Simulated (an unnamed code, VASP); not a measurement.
# Cross-check of VS2 (armchair VS2 ribbon N=9 bare edges) between VASP and the unnamed code, part 2 of 3

Aim: how closely do two programs agree when they are given the same cell, functional and k mesh? Of the first pair: The structure shown is the start of the unnamed-code relaxation below; VASP solves that cell, so the two are compared at the walk's first step.

VASP 6.6.1 and the unnamed code.

So far: Starting point; the unnamed code: relaxation, PBE.

### 3. VASP: single point, PBE, start cell, pair 1

Level of this step: PBE, spin-polarised from a ferrimagnetic start; plane waves and PAW (V_sv, S) (VASP).

The same cell, functional, mesh and smearing now go to VASP, with its own data sets.

Lines of VASP's logs that name or quote its potential files are left out.

Input file INCAR:

```
SYSTEM = VS2
PREC = Accurate
ENCUT = 400
EDIFF = 1E-06
NELM = 200
ISMEAR = -1
SIGMA = 0.05
LREAL = .FALSE.
ALGO = Normal
GGA = PE
NBANDS = 132
ISPIN = 2
MAGMOM = 0.27 -0.35 -0.53 -0.35 0.27 0.1 -0.49 -0.49 0.1 -0.31 -0.31 -0 -0 0.02 0.02 -0 -0 -0.31 -0.31 -0.02 -0.02 0.02 0.02 0.02 0.02 -0.02 -0.02
LASPH = .TRUE.
LMAXMIX = 4
LORBIT = 11
LWAVE = .FALSE.
LCHARG = .FALSE.
ISIF = 2
GGA_COMPAT = .FALSE.
KPAR = 4
```

Input file POSCAR:

```
VS2
1.0
   19.6800000000      0.0000000000      0.0000000000
    0.0000000000      9.9800000000      0.0000000000
    0.0000000000      0.0000000000      5.4906010000
V S
9 18
Direct
    0.1778455285      0.5000000000      0.0000000000
    0.3389227642      0.5000000000      0.0000000000
    0.5000000000      0.5000000000      0.0000000000
    0.6610772358      0.5000000000      0.0000000000
    0.8221544715      0.5000000000      0.0000000000
    0.2583841463      0.5000000000      0.5000000911
    0.4194613821      0.5000000000      0.5000000911
    0.5805386179      0.5000000000      0.5000000911
    0.7416158537      0.5000000000      0.5000000911
    0.1778455285      0.6492985972      0.3333332726
    0.1778455285      0.3507014028      0.3333332726
    0.3389227642      0.6492985972      0.3333332726
    0.3389227642      0.3507014028      0.3333332726
    0.5000000000      0.6492985972      0.3333332726
    0.5000000000      0.3507014028      0.3333332726
    0.6610772358      0.6492985972      0.3333332726
    0.6610772358      0.3507014028      0.3333332726
    0.8221544715      0.6492985972      0.3333332726
    0.8221544715      0.3507014028      0.3333332726
    0.2583841463      0.6492985972      0.8333333637
    0.2583841463      0.3507014028      0.8333333637
    0.4194613821      0.6492985972      0.8333333637
    0.4194613821      0.3507014028      0.8333333637
    0.5805386179      0.6492985972      0.8333333637
    0.5805386179      0.3507014028      0.8333333637
    0.7416158537      0.6492985972      0.8333333637
    0.7416158537      0.3507014028      0.8333333637
```

Input file KPOINTS:

```
Automatic mesh
0
Gamma
1 1 15
0 0 0
```

The projector-augmented-wave data sets are V_sv and S (PBE family, release 64).

On the command line:

```sh
$ mpirun -np 4 vasp_std
```

Numbers of over 12 decimals in the logs are rounded to 6 here.

The log of the run:

```text
[banner, memory and clock lines left out]
running    4 mpi-ranks, on    1 nodes
 distrk:  each k-point on    1 cores,    4 groups
 distr:  one band on    1 cores,    1 groups

 POSCAR found type information on POSCAR V S
 POSCAR found :  2 types and      27 ions
|                                                                             |
|               ----> ADVICE to this user running VASP <----                  |
|                                                                             |
|     You have a (more or less) 'large supercell' and for larger cells it     |
|     might be more efficient to use real-space projection operators.         |
|     Therefore, try LREAL= Auto in the INCAR file.                           |
|     Mind: For very accurate calculation, you might also keep the            |
|     reciprocal projection scheme (i.e. LREAL=.FALSE.).                      |
|                                                                             |

 LDA part: xc-table for (Slater+PW92), standard interpolation
 POSCAR, INCAR and KPOINTS ok, starting setup
 FFT: planning ... GRIDC
 FFT: planning ... GRID_SOFT
 FFT: planning ... GRID
 WAVECAR not read
 entering main loop
       N       E                     dE             d eps       ncg     rms          rms(c)
DAV:   1     0.192600490294E+04    0.19260E+04   -0.10582E+05  5504   0.120E+03
DAV:   2     0.609830484389E+01   -0.19199E+04   -0.18716E+04  5240   0.353E+02
DAV:   3    -0.201884767823E+03   -0.20798E+03   -0.20372E+03  5316   0.104E+02
DAV:   4    -0.210442970421E+03   -0.85582E+01   -0.85152E+01  5256   0.216E+01
DAV:   5    -0.210751859717E+03   -0.30889E+00   -0.30840E+00  5504   0.386E+00    0.702E+01
DAV:   6    -0.253690187328E+03   -0.42938E+02   -0.80155E+02  5692   0.762E+01    0.996E+01
DAV:   7    -0.190202403238E+03    0.63488E+02   -0.10155E+03  5692   0.106E+02    0.402E+01
DAV:   8    -0.191474303460E+03   -0.12719E+01   -0.24657E+02  5656   0.485E+01    0.336E+01
DAV:   9    -0.176729228996E+03    0.14745E+02   -0.43634E+01  5232   0.226E+01    0.210E+01
DAV:  10    -0.175322622988E+03    0.14066E+01   -0.32261E+01  5664   0.168E+01    0.177E+01
DAV:  11    -0.173252475472E+03    0.20701E+01   -0.15793E+01  5652   0.113E+01    0.119E+01
DAV:  12    -0.172631260553E+03    0.62121E+00   -0.26664E+00  5624   0.558E+00    0.869E+00
DAV:  13    -0.172334353867E+03    0.29691E+00   -0.86595E-01  5816   0.283E+00    0.574E+00
DAV:  14    -0.172481930950E+03   -0.14758E+00   -0.28046E+00  5680   0.498E+00    0.782E+00
[...]
DAV:  40    -0.172435872791E+03   -0.16699E-03   -0.21695E-05  4396   0.135E-02    0.143E-02
DAV:  41    -0.172436028189E+03   -0.15540E-03   -0.18794E-05  4544   0.107E-02    0.949E-03
DAV:  42    -0.172436135556E+03   -0.10737E-03   -0.14793E-05  4388   0.945E-03    0.712E-03
DAV:  43    -0.172436180091E+03   -0.44535E-04   -0.44796E-06  3624   0.638E-03    0.408E-03
DAV:  44    -0.172436218017E+03   -0.37925E-04   -0.41757E-06  3708   0.494E-03    0.491E-03
DAV:  45    -0.172436245730E+03   -0.27714E-04   -0.60833E-06  3648   0.428E-03    0.534E-03
DAV:  46    -0.172436246976E+03   -0.12457E-05   -0.44365E-07  2968   0.194E-03    0.456E-03
DAV:  47    -0.172436247079E+03   -0.10290E-06   -0.17431E-07  2584   0.181E-03
   1 F= -.17243625E+03 E0= -.17234571E+03  d E =-.181079E+00  mag=    -6.3881
```

OUTCAR, selected parts (step 3):

```text
ion  position               nearest neighbor table
   1  0.178  0.500  0.000-  10 2.36  11 2.36  20 2.36  21 2.36
   2  0.339  0.500  0.000-  12 2.36  13 2.36  20 2.36  21 2.36  22 2.36  23 2.36
   3  0.500  0.500  0.000-  14 2.36  15 2.36  22 2.36  23 2.36  24 2.36  25 2.36
   4  0.661  0.500  0.000-  16 2.36  17 2.36  26 2.36  27 2.36  24 2.36  25 2.36
   5  0.822  0.500  0.000-  18 2.36  19 2.36  26 2.36  27 2.36
   6  0.258  0.500  0.500-  20 2.36  21 2.36  10 2.36  11 2.36  12 2.36  13 2.36
   7  0.419  0.500  0.500-  22 2.36  23 2.36  14 2.36  15 2.36  12 2.36  13 2.36
   8  0.581  0.500  0.500-  24 2.36  25 2.36  14 2.36  15 2.36  16 2.36  17 2.36
   9  0.742  0.500  0.500-  26 2.36  27 2.36  18 2.36  19 2.36  16 2.36  17 2.36
  10  0.178  0.649  0.333-   1 2.36   6 2.36
  11  0.178  0.351  0.333-   1 2.36   6 2.36
  12  0.339  0.649  0.333-   2 2.36   6 2.36   7 2.36
  13  0.339  0.351  0.333-   2 2.36   6 2.36   7 2.36
  14  0.500  0.649  0.333-   3 2.36   7 2.36   8 2.36
  15  0.500  0.351  0.333-   3 2.36   7 2.36   8 2.36
  16  0.661  0.649  0.333-   4 2.36   9 2.36   8 2.36
  17  0.661  0.351  0.333-   4 2.36   9 2.36   8 2.36
  18  0.822  0.649  0.333-   5 2.36   9 2.36
  19  0.822  0.351  0.333-   5 2.36   9 2.36
  20  0.258  0.649  0.833-   6 2.36   1 2.36   2 2.36
  21  0.258  0.351  0.833-   6 2.36   1 2.36   2 2.36
  22  0.419  0.649  0.833-   7 2.36   3 2.36   2 2.36
  23  0.419  0.351  0.833-   7 2.36   3 2.36   2 2.36
  24  0.581  0.649  0.833-   8 2.36   3 2.36   4 2.36
  25  0.581  0.351  0.833-   8 2.36   3 2.36   4 2.36
  26  0.742  0.649  0.833-   9 2.36   5 2.36   4 2.36
  27  0.742  0.351  0.833-   9 2.36   5 2.36   4 2.36

  LATTYP: Found a simple orthorhombic cell.
 ALAT       =     5.4906010000
 B/A-ratio  =     1.8176516560
 C/A-ratio  =     3.5843070731

 Subroutine GETGRP returns: Found  4 space group operations
 (whereof  4 operations were pure point group operations)

The static configuration has the point symmetry C_2v.

 Found      8 irreducible k-points:

   k-points           NKPTS =      8   k-points in BZ     NKDIM =      8   number of bands    NBANDS=    132

   dimension x,y,z NGX =   128 NGY =   70 NGZ =   36
   dimension x,y,z NGXF=   256 NGYF=  140 NGZF=   72

   ENCUT  =  400.0 eV  29.40 Ry    5.42 a.u.  32.09 16.27  8.95*2*pi/ulx,y,z

   NELECT =     225.0000    total number of electrons

 k-points in reciprocal lattice and weights: Automatic mesh
   0.00000000  0.00000000  0.00000000       0.067
   0.00000000  0.00000000  0.06666667       0.133
   0.00000000  0.00000000  0.13333333       0.133
   0.00000000  0.00000000  0.20000000       0.133
   0.00000000  0.00000000  0.26666667       0.133
   0.00000000  0.00000000  0.33333333       0.133
   0.00000000  0.00000000  0.40000000       0.133
   0.00000000  0.00000000  0.46666667       0.133

 average (electrostatic) potential at core
       1 -81.4554       2 -81.0573       3 -81.0635       4 -81.0573       5 -81.4554
       6 -81.1251       7 -81.0554       8 -81.0554       9 -81.1251      10 -91.4799
      11 -91.4799      12 -91.6206      13 -91.6206      14 -91.5776      15 -91.5776
      16 -91.6206      17 -91.6206      18 -91.4799      19 -91.4799      20 -91.7856
      21 -91.7856      22 -91.5878      23 -91.5878      24 -91.5878      25 -91.5878
      26 -91.7856      27 -91.7856

 E-fermi :  -0.3320

 spin component 1
 k-point     1 :       0.0000    0.0000    0.0000
  band No.  band energies     occupation
    ...
    104      -1.4288      1.00000
    105      -1.3019      1.00000
    106      -1.2139      1.00000
    107      -0.6904      0.99923
    108      -0.6352      0.99768
    109      -0.3176      0.42848
    110      -0.3000      0.34501
    111      -0.1864      0.05156
    112      -0.1236      0.01524
    113      -0.0158      0.00179
    ...

 k-point     2 :       0.0000    0.0000    0.0667
  band No.  band energies     occupation
    ...
    104      -1.4341      1.00000
    105      -1.3176      1.00000
    106      -1.2504      1.00000
    107      -0.7025      0.99939
    108      -0.6468      0.99816
    109      -0.3182      0.43119
    110      -0.2969      0.33126
    111      -0.1936      0.05908
    112      -0.1332      0.01841
    113      -0.0209      0.00198
    ...

 k-point     3 :       0.0000    0.0000    0.1333
  band No.  band energies     occupation
    ...
    104      -1.4807      1.00000
    105      -1.3465      1.00000
    106      -1.3306      1.00000
    107      -0.7355      0.99969
    108      -0.6786      0.99902
    109      -0.3186      0.43338
    110      -0.2899      0.30105
    111      -0.2107      0.08109
    112      -0.1642      0.03364
    113      -0.0374      0.00275
    ...

 k-point     4 :       0.0000    0.0000    0.2000
  band No.  band energies     occupation
    ...
    104      -1.5686      1.00000
    105      -1.4543      1.00000
    106      -1.3195      1.00000
    107      -0.7808      0.99987
[...]
110      -0.2855      0.28264
    111      -0.2275      0.10997
    112      -0.2111      0.08172
    113      -0.0958      0.00880
    ...

 k-point     5 :       0.0000    0.0000    0.2667
  band No.  band energies     occupation
    ...
    104      -1.5861      1.00000
    105      -1.4999      1.00000
    106      -1.3111      1.00000
    107      -0.8283      0.99995
    108      -0.7751      0.99986
    109      -0.3187      0.43359
    110      -0.2906      0.30381
    111      -0.2622      0.19825
    112      -0.2394      0.13549
    113      -0.1594      0.03069
    ...

 k-point     6 :       0.0000    0.0000    0.3333
  band No.  band energies     occupation
    ...
    104      -1.5370      1.00000
    105      -1.4779      1.00000
    106      -1.3182      1.00000
    107      -0.8681      0.99998
    108      -0.8276      0.99995
    109      -0.3201      0.44034
    110      -0.3067      0.37616
    111      -0.3057      0.37135
    112      -0.2675      0.21580
    113      -0.1867      0.05184
    ...

  Total       -5.1900271     -5.0843632     -9.8964031      0.0000000      0.0000000      0.0000000
  in kB       -7.7108932     -7.5539069    -14.7032194      0.0000000      0.0000000      0.0000000
  external PRESSURE =      -9.9893398 kB  Pullay stress =       0.0000000 kB

  energy-cutoff  :      400.00
  volume of cell :     1078.39
      direct lattice vectors                 reciprocal lattice vectors
    19.680000000  0.000000000  0.000000000     0.050813008  0.000000000  0.000000000
     0.000000000  9.980000000  0.000000000     0.000000000  0.100200401  0.000000000
     0.000000000  0.000000000  5.490601000     0.000000000  0.000000000  0.182129424

 POSITION                                       TOTAL-FORCE (eV/Angst)
 -----------------------------------------------------------------------------------
      3.50000      4.99000      0.00000         1.898194     -0.000000      1.496843
      6.67000      4.99000      0.00000        -0.254870     -0.000000      0.238012
      9.84000      4.99000      0.00000         0.000000     -0.000000     -0.017405
     13.01000      4.99000      0.00000         0.254870     -0.000000      0.238012
     16.18000      4.99000      0.00000        -1.898194     -0.000000      1.496843
      5.08500      4.99000      2.74530        -0.079525     -0.000000     -0.496075
      8.25500      4.99000      2.74530        -0.068284     -0.000000      0.042587
     11.42500      4.99000      2.74530         0.068284     -0.000000      0.042587
     14.59500      4.99000      2.74530         0.079525     -0.000000     -0.496075
      3.50000      6.48000      1.83020        -0.247512     -0.647604     -0.760465
      3.50000      3.50000      1.83020        -0.247512      0.647604     -0.760465
      6.67000      6.48000      1.83020         0.003064      0.051491     -0.002959
      6.67000      3.50000      1.83020         0.003064     -0.051491     -0.002959
      9.84000      6.48000      1.83020         0.000000      0.027548      0.003167
      9.84000      3.50000      1.83020         0.000000     -0.027548      0.003167
     13.01000      6.48000      1.83020        -0.003064      0.051491     -0.002959
     13.01000      3.50000      1.83020        -0.003064     -0.051491     -0.002959
     16.18000      6.48000      1.83020         0.247512     -0.647604     -0.760465
     16.18000      3.50000      1.83020         0.247512      0.647604     -0.760465
      5.08500      6.48000      4.57550        -0.602411     -0.149827      0.098871
      5.08500      3.50000      4.57550        -0.602411      0.149827      0.098871
      8.25500      6.48000      4.57550         0.025041      0.023818      0.026637
      8.25500      3.50000      4.57550         0.025041     -0.023818      0.026637
     11.42500      6.48000      4.57550        -0.025041      0.023818      0.026637
     11.42500      3.50000      4.57550        -0.025041     -0.023818      0.026637
     14.59500      6.48000      4.57550         0.602411     -0.149827      0.098871
     14.59500      3.50000      4.57550         0.602411      0.149827      0.098871
 -----------------------------------------------------------------------------------
    total drift:                                0.000000      0.000000     -0.000322

  FREE ENERGIE OF THE ION-ELECTRON SYSTEM (eV)
  ---------------------------------------------------
  free  energy   TOTEN  =      -172.4362470791 eV

  energy  without entropy=     -172.2551678562  energy(sigma->0) =     -172.34570747

 total charge
# of ion       s       p       d       tot
------------------------------------------
    1        2.228   6.138   3.026  11.392
    2        2.246   6.241   3.062  11.550
    3        2.249   6.246   3.054  11.548
    4        2.246   6.241   3.062  11.550
    5        2.228   6.138   3.026  11.392
    6        2.248   6.241   3.044  11.533
    7        2.249   6.245   3.056  11.550
    8        2.249   6.245   3.056  11.550
    9        2.248   6.241   3.044  11.533
   10        1.365   2.291   0.000   3.656
   11        1.365   2.291   0.000   3.656
   12        1.367   2.332   0.000   3.699
   13        1.367   2.332   0.000   3.699
   14        1.365   2.337   0.000   3.703
   15        1.365   2.337   0.000   3.703
   16        1.367   2.332   0.000   3.699
   17        1.367   2.332   0.000   3.699
   18        1.365   2.291   0.000   3.656
   19        1.365   2.291   0.000   3.656
   20        1.365   2.329   0.000   3.694
   21        1.365   2.329   0.000   3.694
   22        1.365   2.337   0.000   3.702
   23        1.365   2.337   0.000   3.702
   24        1.365   2.337   0.000   3.702
   25        1.365   2.337   0.000   3.702
   26        1.365   2.329   0.000   3.694
   27        1.365   2.329   0.000   3.694
--------------------------------------------------
tot         44.767  97.812  27.429 170.008

 magnetization (x)
# of ion       s       p       d       tot
------------------------------------------
    1        0.010  -0.002   0.352   0.360
    2       -0.008  -0.012  -0.749  -0.768
    3       -0.010  -0.012  -0.833  -0.855
    4       -0.008  -0.012  -0.749  -0.768
    5        0.010  -0.002   0.352   0.360
    6       -0.007  -0.011  -0.625  -0.642
    7       -0.010  -0.013  -0.840  -0.863
    8       -0.010  -0.013  -0.840  -0.863
    9       -0.007  -0.011  -0.625  -0.642
   10       -0.005  -0.178   0.000  -0.183
   11       -0.005  -0.178   0.000  -0.183
   12       -0.000   0.023   0.000   0.022
   13       -0.000   0.023   0.000   0.022
   14        0.001   0.037   0.000   0.037
   15        0.001   0.037   0.000   0.037
   16       -0.000   0.023   0.000   0.022
   17       -0.000   0.023   0.000   0.022
   18       -0.005  -0.178   0.000  -0.183
   19       -0.005  -0.178   0.000  -0.183
   20       -0.001  -0.001   0.000  -0.001
   21       -0.001  -0.001   0.000  -0.001
   22        0.001   0.033   0.000   0.034
   23        0.001   0.033   0.000   0.034
   24        0.001   0.033   0.000   0.034
   25        0.001   0.033   0.000   0.034
   26       -0.001  -0.001   0.000  -0.001
   27       -0.001  -0.001   0.000  -0.001
--------------------------------------------------
tot         -0.060  -0.503  -4.555  -5.119

[... 6 further parts left out ...]
```

### 4. Comparison

Known differences besides the potentials themselves: VASP starts from the moments at which the unnamed code ended; the cutoff is 420 eV in the unnamed code and 400 eV in VASP. Total energies have different zeros and are not compared.

Forces on 8 of the 27 atoms, those with the largest forces and the largest differences (eV/Å; atoms numbered as in POSCAR):

```
atom         unnamed x, y, z            VASP x, y, z
  V1     1.531, 0.000, 1.053     1.898, 0.000, 1.497
  V5    -1.531, 0.000, 1.053    -1.898, 0.000, 1.497
  V6   -0.119, 0.000, -0.197   -0.080, 0.000, -0.496
 S10  -0.239, -0.749, -0.554  -0.248, -0.648, -0.760
 S11   -0.239, 0.749, -0.554   -0.248, 0.648, -0.760
 S18   0.239, -0.749, -0.554   0.248, -0.648, -0.760
 S19    0.239, 0.749, -0.554    0.248, 0.648, -0.760
 S21   -0.421, 0.125, -0.019    -0.602, 0.150, 0.099
```

The forces differ by 126 meV/Å r.m.s., which is 26.5 % of the r.m.s. force of 0.475 eV/Å (both taken over all components). Moments aren't recorded for both runs of this pair, so they may hold unlike magnetic states.

### 5. The unnamed code: relaxation, PBE

This run makes the geometry at which the two programs are then compared. The cell compared in this pair holds 1073.47 Å³, against 1078.39 Å³ for the pair before.

The structure compared here is the end of the unnamed-code relaxation.

This is the run of step 2 again, met here at its other cell.

[end of part 2 of 3]

[Lines on the potential files, build, host, timing and source positions are cut from VASP's logs without a mark.]

[Logs are printed without paths, hosts, clocks, repeated set-up lines and the standing remarks that a program may print on its own settings, such as how far it seeks lower states.]

[Hosts, paths, dates, database ids (printed as entryN), source tags and the programs' standing remarks are cut or masked in the printed files.]

[VASP runs that did not converge can be left out without a line of their own.]
